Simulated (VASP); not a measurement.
The input files of a VASP run:

**INCAR**
```
SYSTEM = TiCo
PREC = Accurate
ENCUT = 180
EDIFF = 1E-6
NELM = 100
ALGO = Normal
LREAL = .FALSE.
LASPH = .TRUE.
ISMEAR = 1
SIGMA = 0.1
GGA = PE
LMAXMIX = 4
LWAVE = .FALSE.
LCHARG = .FALSE.
ISIF = 3
IBRION = 2
NSW = 40
EDIFFG = -0.01
```

File KPOINTS:
```
Automatic mesh
0
Gamma
9 9 9
0 0 0
```

**POSCAR**
```
TiCo
1
    2.9900000000     0.0000000000     0.0000000000
    0.0000000000     2.9900000000     0.0000000000
    0.0000000000     0.0000000000     2.9900000000
Ti Co
1 1
Direct
  0.0000000000   0.0000000000   0.0000000000
  0.5000000000   0.5000000000   0.5000000000
```

POTCAR, in this order: Ti_sv Co (PBE.64 set). Program: vasp_std.

Output

### standard output
```
 POSCAR found type information on POSCAR TiCo
 POSCAR found :  2 types and       2 ions
 Reading from existing POTCAR
 Reading from existing POTCAR
 LDA part: xc-table for (Slater+PW92), standard interpolation
 POSCAR, INCAR and KPOINTS ok, starting setup
 WAVECAR not read
 entering main loop
       N       E                     dE             d eps       ncg     rms          rms(c)
DAV:   1     0.676921324497E+02    0.67692E+02   -0.56888E+03  1012   0.859E+02
DAV:   2    -0.153946428185E+02   -0.83087E+02   -0.81575E+02  1088   0.244E+02
DAV:   3    -0.178633649475E+02   -0.24687E+01   -0.24425E+01  1306   0.434E+01
DAV:   4    -0.179004431960E+02   -0.37078E-01   -0.37049E-01  1120   0.511E+00
DAV:   5    -0.179015642023E+02   -0.11210E-02   -0.11210E-02  1322   0.742E-01    0.197E+01
DAV:   6    -0.156454970924E+02    0.22561E+01   -0.25104E+01  1016   0.523E+01    0.112E+01
DAV:   7    -0.163938915324E+02   -0.74839E+00   -0.34542E+01  1432   0.400E+01    0.208E+01
DAV:   8    -0.141409012438E+02    0.22530E+01   -0.21397E+01  1378   0.301E+01    0.405E+00
DAV:   9    -0.140415361713E+02    0.99365E-01   -0.10935E+00  1396   0.754E+00    0.141E+00
DAV:  10    -0.140398953861E+02    0.16408E-02   -0.61640E-02  1162   0.174E+00    0.480E-01
DAV:  11    -0.140386951567E+02    0.12002E-02   -0.13406E-02  1268   0.105E+00    0.161E-01
DAV:  12    -0.140385622288E+02    0.13293E-03   -0.16049E-03  1356   0.286E-01    0.704E-02
DAV:  13    -0.140385154208E+02    0.46808E-04   -0.22454E-04  1378   0.140E-01    0.105E-02
DAV:  14    -0.140385146254E+02    0.79542E-06   -0.83888E-06  1088   0.283E-02
   1 F= -.14038515E+02 E0= -.14037467E+02  d E =-.140385E+02
 curvature:   0.00 expect dE= 0.000E+00 dE for cont linesearch  0.000E+00
 trial: gam= 0.00000 g(F)=  0.000E+00 g(S)=  0.505E+02 ort = 0.000E+00 (trialstep = 0.100E+01)
 search vector abs. value=  0.505E+02
 bond charge predicted

 -----------------------------------------------------------------------------
|                                                                             |
|     EEEEEEE  RRRRRR   RRRRRR   OOOOOOO  RRRRRR      ###     ###     ###     |
|     E        R     R  R     R  O     O  R     R     ###     ###     ###     |
|     E        R     R  R     R  O     O  R     R     ###     ###     ###     |
|     EEEEE    RRRRRR   RRRRRR   O     O  RRRRRR       #       #       #      |
|     E        R   R    R   R    O     O  R   R                               |
|     E        R    R   R    R   O     O  R    R      ###     ###     ###     |
|     EEEEEEE  R     R  R     R  OOOOOOO  R     R     ###     ###     ###     |
|                                                                             |
|     Orbital orthonormalization failed in the inversion of matrix            |
|     LAPACK: Routine ZPOTRF failed! kpoint: 5 spin: 1                        |
|                                                                             |
|     Possible solutions for this issue are:                                  |
|     - Please check whether the atoms are too close to each other.           |
|     - Decreasing POTIM might help during relaxations or MDs.                |
|     - Deleting CHGCAR or WAVECAR if incompatible with the structure.        |
|     - Try calculating without symmetrizing (ISYM = 0 or ISYM = -1).         |
|                                                                             |
|       ---->  I REFUSE TO CONTINUE WITH THIS SICK JOB ... BYE!!! <----       |
|                                                                             |
 -----------------------------------------------------------------------------
```

Question: Read the log: what went wrong, and how is it fixed?

Answer: The cause: ENCUT is too low for a cell relaxation, so a huge false (Pulay) stress, about -158 GPa in pressure against -4 GPa at 400 eV, drives the first trial step of the cell much too far. VASP stops with an error: Orbital orthonormalization failed in the inversion of matrix LAPACK: Routine ZPOTRF failed! kpoint: 5 spin: 1 Possible solutions for this issue are: - Please check whether the atoms are too close to each other. - Decreasing POTIM might help during relaxations or MDs. - Deleting CHGCAR or WAVECAR if incompatible with the structure. - Try calculating without symmetrizing (ISYM = 0 or ISYM = -1). ----> I REFUSE TO CONTINUE WITH THIS SICK JOB ... BYE!!! <---- To mend it, set ENCUT = 400.

The mended run (PBE GGA, plane waves, VASP's PBE PAW potentials (set 64)) converges, and its OSZICAR ends with
```
   3 F= -.15622231E+02 E0= -.15620484E+02  d E =-.890627E-02
```

The compound is TiCo in the CsCl type structure. The mended run relaxed the cell, from a = 2.99 Å to 2.965 Å. The run is not spin-polarised, so no magnetic state was tried. The electron count is odd and the run is not spin-polarised, which forces a metal.
